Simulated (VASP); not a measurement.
Method: PBEsol GGA, VASP's PBE PAW potentials (set 64) (plane waves; VASP).

VASP ran on this input.

POSCAR:
```
NbN
1
    0.0000000000     2.1886747133     2.1886747133
    2.1886747133    -0.0000000000     2.1886747133
    2.1886747133     2.1886747133     0.0000000000
Nb N
1 1
Direct
  1.0000000000   0.0000000000   0.0000000000
  0.5000000000   0.5000000000   0.5000000000
```

### INCAR
```
! general
SYSTEM  = NbN
PREC    = Accurate
ENCUT   = 520   ! plane-wave cut-off (eV)
LREAL   = .False.   ! projection in real space or not
LASPH   = .True.

! electronic loop
EDIFF   = 1E-7   ! SCF stop (eV)
NELM    = 100   ! most electronic steps
ALGO    = Normal   ! blocked Davidson
LMAXMIX = 4   ! l cut-off of mixed one-centre charges

! smearing
ISMEAR  = -5   ! tetrahedra, Bloechl

! functional
GGA     = PS

! ions
ISIF    = 2   ! forces and stress, cell fixed

! output
LWAVE   = .False.
LCHARG  = .True.
LORBIT  = 11
NEDOS   = 601
```

**KPOINTS**
```
Automatic mesh
0
Gamma
 16 16 16
0 0 0
```

POTCAR, in this order: Nb_sv N (PBE.64 set). Program: vasp_std.

Output

**OSZICAR**
```
       N       E                     dE             d eps       ncg     rms          rms(c)
DAV:   1     0.168706976983E+03    0.16871E+03   -0.10478E+04  3778   0.146E+03
DAV:   2    -0.145205715495E+02   -0.18323E+03   -0.17746E+03  4386   0.505E+02
DAV:   3    -0.245741274347E+02   -0.10054E+02   -0.97923E+01  5308   0.984E+01
DAV:   4    -0.251368081610E+02   -0.56268E+00   -0.56082E+00  5599   0.238E+01
DAV:   5    -0.251563809259E+02   -0.19573E-01   -0.19548E-01  5594   0.350E+00    0.129E+01
DAV:   6    -0.220660134115E+02    0.30904E+01   -0.14517E+01  6113   0.375E+01    0.466E+00
DAV:   7    -0.219250489539E+02    0.14096E+00   -0.73475E-01  5346   0.951E+00    0.282E+00
DAV:   8    -0.219052639634E+02    0.19785E-01   -0.17959E-01  5076   0.442E+00    0.687E-01
DAV:   9    -0.219026369531E+02    0.26270E-02   -0.32522E-02  5285   0.182E+00    0.445E-01
DAV:  10    -0.219025361830E+02    0.10077E-03   -0.23253E-03  5181   0.607E-01    0.125E-01
DAV:  11    -0.219024730801E+02    0.63103E-04   -0.47501E-04  4952   0.222E-01    0.341E-02
DAV:  12    -0.219024718604E+02    0.12197E-05   -0.26695E-05  5438   0.618E-02    0.854E-03
DAV:  13    -0.219024723440E+02   -0.48364E-06   -0.14180E-06  5994   0.153E-02    0.673E-03
DAV:  14    -0.219024727720E+02   -0.42793E-06   -0.27533E-07  4061   0.790E-03    0.186E-03
DAV:  15    -0.219024727685E+02    0.34865E-08   -0.22523E-08  2500   0.233E-03
   1 F= -.21902473E+02 E0= -.21902473E+02  d E =0.000000E+00
```

File OUTCAR:
```
------------------------ aborting loop because EDIFF is reached ----------------------------------------
  FORCE on cell =-STRESS in cart. coord.  units (eV):
  Direction    XX          YY          ZZ          XY          YZ          ZX
  --------------------------------------------------------------------------------------
  Total        0.0129833      0.0129833      0.0129833      0.0000000     -0.0000000      0.0000000
  in kB        0.9920259      0.9920259      0.9920259      0.0000000     -0.0000000      0.0000000
  external PRESSURE =       0.9920259 kB  Pullay stress =       0.0000000 kB
  volume of cell :       20.97
      direct lattice vectors                 reciprocal lattice vectors
     0.000000000  2.188674713  2.188674713    -0.228448749  0.228448749  0.228448749
     2.188674713  0.000000000  2.188674713     0.228448749 -0.228448749  0.228448749
     2.188674713  2.188674713  0.000000000     0.228448749  0.228448749 -0.228448749
  FREE ENERGIE OF THE ION-ELECTRON SYSTEM (eV)
  ---------------------------------------------------
  free  energy   TOTEN  =       -21.9024727685 eV

  energy  without entropy=      -21.9024727685  energy(sigma->0) =      -21.90247277

 total charge

# of ion       s       p       d       tot
------------------------------------------
    1        2.153   6.060   2.456  10.669
    2        1.233   2.510   0.000   3.743
--------------------------------------------------
tot          3.387   8.570   2.456  14.412
```
(Selected blocks of OUTCAR.)

For a metal the tetrahedron method with Blöchl corrections gives inexact stress and forces.

The compound is NbN in the rock salt structure, the cubic δ form, which competes with hexagonal ones. It was relaxed first. VASP warned that the highest band is occupied, so more bands are needed.
